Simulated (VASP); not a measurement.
Level of theory: PBE GGA, VASP's PBE PAW potentials (set 64) (plane waves; VASP 6.6.1).

A VASP calculation is set up with these files.

File POSCAR:
```
Nd
1.0
  3.6848420000   0.0000000000   0.0000000000
 -1.8424210000   3.1911660000   0.0000000000
  0.0000000000   0.0000000000  11.8183050000
Nd
4
Cart
  0.0000000000   0.0000000000   0.0000000000
  0.0000000000   0.0000000000   5.9091525000
 -0.0000018424   2.1274450637   2.9545762500
  1.8424228424   1.0637209363   8.8637287500
```

### INCAR
```
LCHARG=.FALSE.
ISMEAR=0   ! Gaussian
LORBIT=11   ! lm-projected
EDIFF=1E-6   ! SCF stop (eV)
NELM=100   ! most electronic steps
LREAL=.FALSE.   ! projection in real space or not
SIGMA=0.3   ! width (eV)
GGA=PE   ! PBE
ALGO=Normal   ! blocked Davidson
ISPIN=2
LASPH=.TRUE.   ! aspherical one-centre terms
LMAXMIX=6   ! l cut-off of mixed one-centre charges
SYSTEM=Nd
ISIF=2
PREC=Accurate
ENCUT=300   ! plane-wave cut-off (eV)
LWAVE=.FALSE.
```

### KPOINTS
```
Automatic
0
G
 10 10 3
```

POTCAR, in this order: Nd (PBE.64 set). Program: vasp_std. The INCAR's line for the starting moments is left out here: it sets a ferromagnetic start with 3 μB on each atom.

Output

### OSZICAR
```
...
DAV:  12    -0.340569628955E+02    0.67114E-01   -0.21760E+00  8721   0.703E+00    0.757E+01
DAV:  13    -0.380132488589E+02   -0.39563E+01   -0.25476E+00  7864   0.897E+00    0.897E+01
DAV:  14    -0.306427317722E+02    0.73705E+01   -0.68054E+00  7680   0.156E+01    0.590E+01
DAV:  15    -0.257057464982E+02    0.49370E+01   -0.14874E+01  7998   0.208E+01    0.302E+01
DAV:  16    -0.251141216439E+02    0.59162E+00   -0.31810E+00  8681   0.111E+01    0.172E+01
DAV:  17    -0.252542590809E+02   -0.14014E+00   -0.25444E+00  8704   0.632E+00    0.182E+01
DAV:  18    -0.251471144110E+02    0.10714E+00   -0.12894E+00  8172   0.578E+00    0.135E+01
DAV:  19    -0.251779207256E+02   -0.30806E-01   -0.56671E-01  8584   0.264E+00    0.143E+01
DAV:  20    -0.251607340345E+02    0.17187E-01   -0.33759E-01  8509   0.250E+00    0.140E+01
DAV:  21    -0.254296954509E+02   -0.26896E+00   -0.86459E-01  8256   0.443E+00    0.210E+01
DAV:  22    -0.254747405526E+02   -0.45045E-01   -0.41964E-01  8516   0.280E+00    0.210E+01
DAV:  23    -0.256289711226E+02   -0.15423E+00   -0.88349E-01  7928   0.393E+00    0.230E+01
DAV:  24    -0.257749950707E+02   -0.14602E+00   -0.59099E-01  8721   0.303E+00    0.272E+01
DAV:  25    -0.257875920619E+02   -0.12597E-01   -0.37656E-01  8552   0.157E+00    0.282E+01
DAV:  26    -0.257737315376E+02    0.13861E-01   -0.23450E-01  8384   0.114E+00    0.275E+01
DAV:  27    -0.258562144811E+02   -0.82483E-01   -0.30557E-01  7888   0.186E+00    0.342E+01
DAV:  28    -0.258483395425E+02    0.78749E-02   -0.18810E-01  8465   0.112E+00    0.328E+01
DAV:  29    -0.258621378236E+02   -0.13798E-01   -0.13163E-01  8280   0.743E-01    0.306E+01
DAV:  30    -0.258733554226E+02   -0.11218E-01   -0.99869E-02  7985   0.775E-01    0.295E+01
DAV:  31    -0.259177527924E+02   -0.44397E-01   -0.21354E-01  7776   0.174E+00    0.257E+01
DAV:  32    -0.259321168739E+02   -0.14364E-01   -0.32877E-01  7976   0.281E+00    0.236E+01
DAV:  33    -0.259439736325E+02   -0.11857E-01   -0.24624E-01  8465   0.196E+00    0.210E+01
DAV:  34    -0.259654826650E+02   -0.21509E-01   -0.16978E-01  8704   0.125E+00    0.204E+01
DAV:  35    -0.259855642881E+02   -0.20082E-01   -0.28970E-01  8208   0.187E+00    0.188E+01
DAV:  36    -0.259810166814E+02    0.45476E-02   -0.58160E-01  8032   0.333E+00    0.974E+00
DAV:  37    -0.260341031144E+02   -0.53086E-01   -0.26249E-01  8672   0.237E+00    0.512E+00
DAV:  38    -0.260582706933E+02   -0.24168E-01   -0.13985E-01  8600   0.106E+00    0.543E+00
DAV:  39    -0.260629223508E+02   -0.46517E-02   -0.11986E-01  8736   0.103E+00    0.476E+00
DAV:  40    -0.260609138468E+02    0.20085E-02   -0.10989E-01  8240   0.154E+00    0.321E+00
DAV:  41    -0.260656824989E+02   -0.47687E-02   -0.77822E-02  8617   0.107E+00    0.278E+00
DAV:  42    -0.260712239219E+02   -0.55414E-02   -0.42062E-02  8640   0.667E-01    0.189E+00
DAV:  43    -0.260755049499E+02   -0.42810E-02   -0.31925E-02  8408   0.667E-01    0.129E+00
DAV:  44    -0.260777707645E+02   -0.22658E-02   -0.19085E-02  8552   0.371E-01    0.589E-01
DAV:  45    -0.260793913617E+02   -0.16206E-02   -0.13163E-02  8720   0.253E-01    0.464E-01
DAV:  46    -0.260806798344E+02   -0.12885E-02   -0.10922E-02  8552   0.261E-01    0.298E-01
DAV:  47    -0.260817700129E+02   -0.10902E-02   -0.84625E-03  8096   0.182E-01    0.374E-01
DAV:  48    -0.260825195869E+02   -0.74957E-03   -0.60100E-03  8248   0.160E-01    0.220E-01
DAV:  49    -0.260830040716E+02   -0.48448E-03   -0.44196E-03  8504   0.114E-01    0.198E-01
DAV:  50    -0.260834344526E+02   -0.43038E-03   -0.35214E-03  7488   0.954E-02    0.160E-01
DAV:  51    -0.260837582267E+02   -0.32377E-03   -0.28924E-03  6528   0.812E-02    0.131E-01
DAV:  52    -0.260840252160E+02   -0.26699E-03   -0.23789E-03  6160   0.660E-02    0.134E-01
DAV:  53    -0.260839511461E+02    0.74070E-04   -0.21755E-03  7048   0.106E-01    0.119E-01
DAV:  54    -0.260844783346E+02   -0.52719E-03   -0.22688E-03  7248   0.131E-01    0.952E-02
DAV:  55    -0.260848136208E+02   -0.33529E-03   -0.21778E-03  7960   0.163E-01    0.124E-01
DAV:  56    -0.260850030274E+02   -0.18941E-03   -0.13304E-03  6600   0.869E-02    0.878E-02
DAV:  57    -0.260851887320E+02   -0.18570E-03   -0.13038E-03  7448   0.954E-02    0.946E-02
DAV:  58    -0.260852978261E+02   -0.10909E-03   -0.94925E-04  6096   0.573E-02    0.830E-02
DAV:  59    -0.260853480641E+02   -0.50238E-04   -0.76189E-04  5560   0.348E-02    0.815E-02
DAV:  60    -0.260854491951E+02   -0.10113E-03   -0.74707E-04  5088   0.404E-02    0.595E-02
DAV:  61    -0.260856596566E+02   -0.21046E-03   -0.13821E-03  7936   0.143E-01    0.502E-02
DAV:  62    -0.260857974531E+02   -0.13780E-03   -0.82043E-04  6168   0.793E-02    0.421E-02
DAV:  63    -0.260859164374E+02   -0.11898E-03   -0.77643E-04  7280   0.761E-02    0.357E-02
DAV:  64    -0.260860179697E+02   -0.10153E-03   -0.69958E-04  6592   0.645E-02    0.342E-02
DAV:  65    -0.260861411248E+02   -0.12316E-03   -0.94259E-04  7704   0.969E-02    0.460E-02
DAV:  66    -0.260862600006E+02   -0.11888E-03   -0.90198E-04  7176   0.908E-02    0.470E-02
DAV:  67    -0.260863517039E+02   -0.91703E-04   -0.64512E-04  5992   0.573E-02    0.444E-02
DAV:  68    -0.260864326483E+02   -0.80944E-04   -0.62972E-04  6432   0.584E-02    0.463E-02
DAV:  69    -0.260865099616E+02   -0.77313E-04   -0.57495E-04  6576   0.600E-02    0.515E-02
DAV:  70    -0.260865680821E+02   -0.58120E-04   -0.48281E-04  5920   0.436E-02    0.524E-02
DAV:  71    -0.260866395108E+02   -0.71429E-04   -0.50342E-04  6240   0.529E-02    0.615E-02
DAV:  72    -0.260866740905E+02   -0.34580E-04   -0.39042E-04  5600   0.366E-02    0.624E-02
DAV:  73    -0.260867333113E+02   -0.59221E-04   -0.40651E-04  5408   0.389E-02    0.669E-02
DAV:  74    -0.260867562200E+02   -0.22909E-04   -0.33585E-04  5360   0.310E-02    0.701E-02
DAV:  75    -0.260868259305E+02   -0.69711E-04   -0.38887E-04  5752   0.434E-02    0.743E-02
DAV:  76    -0.260868954009E+02   -0.69470E-04   -0.40564E-04  6416   0.524E-02    0.773E-02
DAV:  77    -0.260869308048E+02   -0.35404E-04   -0.33357E-04  5216   0.341E-02    0.788E-02
DAV:  78    -0.260869528585E+02   -0.22054E-04   -0.27785E-04  5112   0.249E-02    0.810E-02
DAV:  79    -0.260869597264E+02   -0.68679E-05   -0.24882E-04  4680   0.215E-02    0.854E-02
DAV:  80    -0.260870605341E+02   -0.10081E-03   -0.38218E-04  6704   0.557E-02    0.872E-02
DAV:  81    -0.260871333542E+02   -0.72820E-04   -0.37411E-04  6641   0.593E-02    0.876E-02
DAV:  82    -0.260871696482E+02   -0.36294E-04   -0.28830E-04  5464   0.388E-02    0.866E-02
DAV:  83    -0.260871835730E+02   -0.13925E-04   -0.23650E-04  5217   0.251E-02    0.890E-02
DAV:  84    -0.260871676427E+02    0.15930E-04   -0.21222E-04  4936   0.285E-02    0.942E-02
DAV:  85    -0.260871885342E+02   -0.20892E-04   -0.19197E-04  3593   0.165E-02    0.965E-02
DAV:  86    -0.260871843784E+02    0.41558E-05   -0.20553E-04  4384   0.219E-02    0.104E-01
DAV:  87    -0.260872185763E+02   -0.34198E-04   -0.19689E-04  3339   0.167E-02    0.106E-01
DAV:  88    -0.260872019500E+02    0.16626E-04   -0.21127E-04  5112   0.252E-02    0.111E-01
DAV:  89    -0.260872279780E+02   -0.26028E-04   -0.18359E-04  3714   0.182E-02    0.113E-01
DAV:  90    -0.260872550317E+02   -0.27054E-04   -0.15060E-04  3318   0.110E-02    0.113E-01
DAV:  91    -0.260872687397E+02   -0.13708E-04   -0.14549E-04  3318   0.917E-03    0.116E-01
DAV:  92    -0.260872482593E+02    0.20480E-04   -0.17085E-04  4656   0.211E-02    0.121E-01
DAV:  93    -0.260872691586E+02   -0.20899E-04   -0.14537E-04  3926   0.163E-02    0.122E-01
DAV:  94    -0.260872510779E+02    0.18081E-04   -0.14661E-04  5016   0.208E-02    0.125E-01
DAV:  95    -0.260872818510E+02   -0.30773E-04   -0.12949E-04  3612   0.179E-02    0.126E-01
DAV:  96    -0.260871726172E+02    0.10923E-03   -0.21161E-04  6896   0.575E-02    0.136E-01
DAV:  97    -0.260873112005E+02   -0.13858E-03   -0.16737E-04  6113   0.502E-02    0.136E-01
DAV:  98    -0.260873385770E+02   -0.27376E-04   -0.12819E-04  5033   0.233E-02    0.136E-01
DAV:  99    -0.260874280924E+02   -0.89515E-04   -0.22247E-04  6912   0.554E-02    0.136E-01
DAV: 100    -0.260874793660E+02   -0.51274E-04   -0.19345E-04  5793   0.473E-02
   1 F= -.26087479E+02 E0= -.25732536E+02  d E =-.709886E+00  mag=    16.3011
```

OUTCAR:
```
------------------------ aborting loop EDIFF was not reached (unconverged)  ----------------------------
  FORCE on cell =-STRESS in cart. coord.  units (eV):
  Direction    XX          YY          ZZ          XY          YZ          ZX
  --------------------------------------------------------------------------------------
  Total       -1.6906047     -1.6906039     -1.2510273      0.0000000     -0.0000000      0.0000000
  in kB      -19.4907791    -19.4907696    -14.4229432      0.0000000     -0.0000000      0.0000000
  external PRESSURE =     -17.8014973 kB  Pullay stress =       0.0000000 kB
  volume of cell :      138.97
      direct lattice vectors                 reciprocal lattice vectors
     3.684842000  0.000000000  0.000000000     0.271382057  0.156682542  0.000000000
    -1.842421000  3.191166000  0.000000000     0.000000000  0.313365083  0.000000000
     0.000000000  0.000000000 11.818305000     0.000000000  0.000000000  0.084614503
 POSITION                                       TOTAL-FORCE (eV/Angst)
 -----------------------------------------------------------------------------------
      0.00000      0.00000      0.00000         0.000000      0.000000     -0.000000
      0.00000      0.00000      5.90915        -0.000000      0.000000     -0.000000
     -0.00000      2.12745      2.95458         0.000000      0.000000     -0.000000
      1.84242      1.06372      8.86373        -0.000000     -0.000000      0.000000
 -----------------------------------------------------------------------------------
    total drift:                                0.000000     -0.000000      0.000000
  FREE ENERGIE OF THE ION-ELECTRON SYSTEM (eV)
  ---------------------------------------------------
  free  energy   TOTEN  =       -26.0874793660 eV

  energy  without entropy=      -25.3775931505  energy(sigma->0) =      -25.73253626

 total charge

# of ion       s       p       d       f       tot
--------------------------------------------------
    1        2.011   5.353   0.549   3.283  11.196
    2        2.011   5.353   0.549   3.283  11.196
    3        2.012   5.352   0.547   3.270  11.181
    4        2.012   5.352   0.547   3.270  11.181
--------------------------------------------------
tot          8.047  21.410   2.191  13.106  44.754

 magnetization (x)

# of ion       s       p       d       f       tot
--------------------------------------------------
    1       -0.007  -0.076   0.211   3.257   3.385
    2       -0.007  -0.076   0.211   3.257   3.385
    3       -0.008  -0.072   0.188   3.243   3.351
    4       -0.008  -0.072   0.188   3.243   3.351
--------------------------------------------------
tot         -0.031  -0.296   0.798  13.001  13.472
```
(Selected blocks of OUTCAR.)

**stdout**
```
...
 -----------------------------------------------------------------------------
|                                                                             |
|           W    W    AA    RRRRR   N    N  II  N    N   GGGG   !!!           |
|           W    W   A  A   R    R  NN   N  II  NN   N  G    G  !!!           |
|           W    W  A    A  R    R  N N  N  II  N N  N  G       !!!           |
|           W WW W  AAAAAA  RRRRR   N  N N  II  N  N N  G  GGG   !            |
|           WW  WW  A    A  R   R   N   NN  II  N   NN  G    G                |
|           W    W  A    A  R    R  N    N  II  N    N   GGGG   !!!           |
|                                                                             |
|     The electronic self-consistency was not achieved in the given           |
|     number of steps (NELM). The forces and other quantities evaluated       |
|     might not be reliable so examine the results carefully. If you find     |
|     spurious results, we suggest increasing NELM, if you were close to      |
|     convergence or switching to a different ALGO or adjusting the           |
|     density mixing parameters otherwise.                                    |
|                                                                             |
 -----------------------------------------------------------------------------

 -----------------------------------------------------------------------------
|                                                                             |
|           W    W    AA    RRRRR   N    N  II  N    N   GGGG   !!!           |
|           W    W   A  A   R    R  NN   N  II  NN   N  G    G  !!!           |
|           W    W  A    A  R    R  N N  N  II  N N  N  G       !!!           |
|           W WW W  AAAAAA  RRRRR   N  N N  II  N  N N  G  GGG   !            |
|           WW  WW  A    A  R   R   N   NN  II  N   NN  G    G                |
|           W    W  A    A  R    R  N    N  II  N    N   GGGG   !!!           |
|                                                                             |
|     Your highest band is occupied at some k-points! Unless you are          |
|     performing a calculation for an insulator or semiconductor, without     |
|     unoccupied bands, you have included TOO FEW BANDS!! Please increase     |
|     the parameter NBANDS in file INCAR to ensure that the highest band      |
|     is unoccupied at all k-points. It is always recommended to include      |
|     a few unoccupied bands to accelerate the convergence of                 |
|     molecular-dynamics runs (even for insulators or semiconductors),        |
|     since the presence of unoccupied bands improves wavefunction            |
|     prediction and helps to suppress 'band-crossings'.                      |
|                                                                             |
 -----------------------------------------------------------------------------

   1 F= -.26087479E+02 E0= -.25732536E+02  d E =-.709886E+00  mag=    16.3011
```

Convergence was not reached.

At this cut-off the stress carries a Pulay error, which pulls relaxed volumes low. Only a ferromagnetic start was run here, while real neodymium orders antiferromagnetically at low temperature.

The structure comes from a computed database's Nd entry; how it stands against other phases isn't given here. The cell was not relaxed at this level. The run is one of a series of settings (SIGMA = 0.3 against the base run), some of them coarse on purpose. VASP warned that the highest band is occupied, so more bands are needed.
